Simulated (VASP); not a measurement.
# ZrAl₃₁N₃₁: zero-field splitting by spin-spin coupling

ZrAl₃₁N₃₁, defect, 63 atoms in the cell. PBE, spin-spin zero-field splitting; PAW potentials Al, N, Zr_sv (PBE set).

Spin moment (muB): 2.

## Input

INCAR.step1:
```
PREC = Normal
ENCUT = 400
EDIFF = 1E-6
NELM = 200
ALGO = Normal
ISMEAR = 0
SIGMA = 0.01
LREAL = Auto
LASPH = True
LMAXMIX = 4
LORBIT = 11
LWAVE = True
LCHARG = False
GGA = PE
ISYM = 0
ISPIN = 2
MAGMOM = 0.0317 0.0317 0.0317 0.0317 0.0317 0.0317 0.0317 0.0317 0.0317 0.0317 0.0317 0.0317 0.0317 0.0317 0.0317 0.0317 0.0317 0.0317 0.0317 0.0317 0.0317 0.0317 0.0317 0.0317 0.0317 0.0317 0.0317 0.0317 0.0317 0.0317 0.0317 0.0317 0.0317 0.0317 0.0317 0.0317 0.0317 0.0317 0.0317 0.0317 0.0317 0.0317 0.0317 0.0317 0.0317 0.0317 0.0317 0.0317 0.0317 0.0317 0.0317 0.0317 0.0317 0.0317 0.0317 0.0317 0.0317 0.0317 0.0317 0.0317 0.0317 0.0317 0.0317
NBANDS = 154
IBRION = 2
NSW = 80
EDIFFG = -0.01
NUPDOWN = 2
```

INCAR.step2, as INCAR.step1 but for:
```
- LREAL = Auto
- LASPH = True
- LWAVE = True
- LCHARG = False
- ISYM = 0
- IBRION = 2
- NSW = 80
- EDIFFG = -0.01
+ LREAL = .False.
+ LASPH = .True.
+ LWAVE = .False.
+ LCHARG = .False.
+ ISYM = 3
+ LDMATRIX = .True.
+ PRECFOCK = Fast
```

KPOINTS:
```
k-points
0
Gamma
  1 1 1
```

POSCAR.step1:
```
ZrAl31N31
1.0
    8.8000000000      0.0000000000      0.0000000000
    0.0000000000      8.8000000000      0.0000000000
    0.0000000000      0.0000000000      8.8000000000
Al N Zr
31 31 1
Direct
   -0.0004341500      0.2500194900      0.2507639000
    0.2490779000      0.0000259600      0.2510920400
    0.2502209000      0.2504215800     -0.0003970800
    0.0003586400      0.0000633700      0.5016534800
    0.0008231800      0.2497230900      0.7472195300
    0.2508133200      0.0008582600      0.7489580600
    0.2477291300      0.2487024900      0.5010524900
   -0.0012099800      0.4994778100      0.0002504500
    0.0013913300      0.7499793700      0.2498859200
    0.2493763100      0.5018530100      0.2512113100
    0.2498919100      0.7484129800     -0.0008980600
    0.0006585000      0.4991801400      0.5010139500
    0.0004107500      0.7503325600      0.7507425500
    0.2505665800      0.4990282100      0.7496297400
    0.2526588800      0.7486274400      0.4994607400
    0.5012110200     -0.0001809800     -0.0009228700
    0.4984963900      0.2506091200      0.2511589700
    0.7515907900      0.0000611200      0.2511874900
    0.7488262000      0.2501909300     -0.0007697600
    0.5001975400      0.0008530800      0.5012156000
    0.4988751100      0.2514403300      0.7494609200
    0.7488343900     -0.0001938700      0.7483380100
    0.7500052000      0.2503292100      0.4997723100
    0.5006092800      0.4996424100      0.0000046000
    0.4983628800      0.7500484900      0.2490329100
    0.7494888900      0.4998935500      0.2502170200
    0.7481287900      0.7482233800     -0.0003431500
    0.5005390700      0.5004093700      0.5010145200
    0.5014785000      0.7505641300      0.7499774300
    0.7488278900      0.4989249200      0.7494691200
    0.7503039600      0.7502508400      0.5000048200
    0.1248264500      0.1257164700      0.1252367400
    0.1253384600      0.3753505000      0.3743792100
    0.3738285900      0.1255581000      0.3754735500
    0.3747499700      0.3745275700      0.1275891200
    0.1241372600      0.1247527900      0.6253017200
    0.1236883700      0.3751332200      0.8770429000
    0.3760612100      0.1257184100      0.8756732100
    0.3751272300      0.3760890800      0.6248228800
    0.1245195400      0.6251159600      0.1260292000
    0.1253754800      0.8757665200      0.3726998600
    0.3763557500      0.6276597700      0.3765169400
    0.3746390700      0.8740358600      0.1253153000
    0.1238784400      0.6258246300      0.6244029400
    0.3760916600      0.6265478800      0.8726906200
    0.3753327000      0.8742065000      0.6233979800
    0.6242984700      0.1247512100      0.1261746400
    0.6232711300      0.3761941100      0.3772932500
    0.8756789100      0.1256203900      0.3749847500
    0.8736647300      0.3756077600      0.1254363900
    0.6258313600      0.1279191400      0.6258270200
    0.6254837600      0.3767749200      0.8734713500
    0.8737014700      0.1245736300      0.8742557600
    0.8757885600      0.3746392700      0.6269772000
    0.6267277800      0.6258750800      0.1245613700
    0.6257010800      0.8759216600      0.3737879900
    0.8753963400      0.6258024000      0.3752459800
    0.8767853500      0.8763797300      0.1240618400
    0.6251414600      0.6240505400      0.6256585900
    0.6240146000      0.8760492200      0.8754410700
    0.8761032200      0.6248351300      0.8733451200
    0.8770066300      0.8748039000      0.6265644200
    0.0004888400      0.0007658100      0.0020792600
```

Commands (each step's output is kept before the next begins):
```
cat potpaw_PBE.64/Al/POTCAR potpaw_PBE.64/N/POTCAR potpaw_PBE.64/Zr_sv/POTCAR > POTCAR
cp INCAR.step1 INCAR
cp POSCAR.step1 POSCAR
mpirun -np 4 vasp_gam > vasp.out
cp CONTCAR POSCAR
rm WAVECAR CHG
cp INCAR.step2 INCAR
mpirun -np 4 vasp_gam > vasp.out
```

## Result

- D (MHz): 1808
- D (cm^-1): 0.060
- E (MHz): 65

Limits: The spin-orbit part of D isn't included; other total spins weren't compared; the defect repeats every 8.8 Å, so neighbours still act on it.

VASP 6.6.1 took 519 s on 4 cores (Intel Xeon 6975P-C (Granite Rapids)), a shared host.
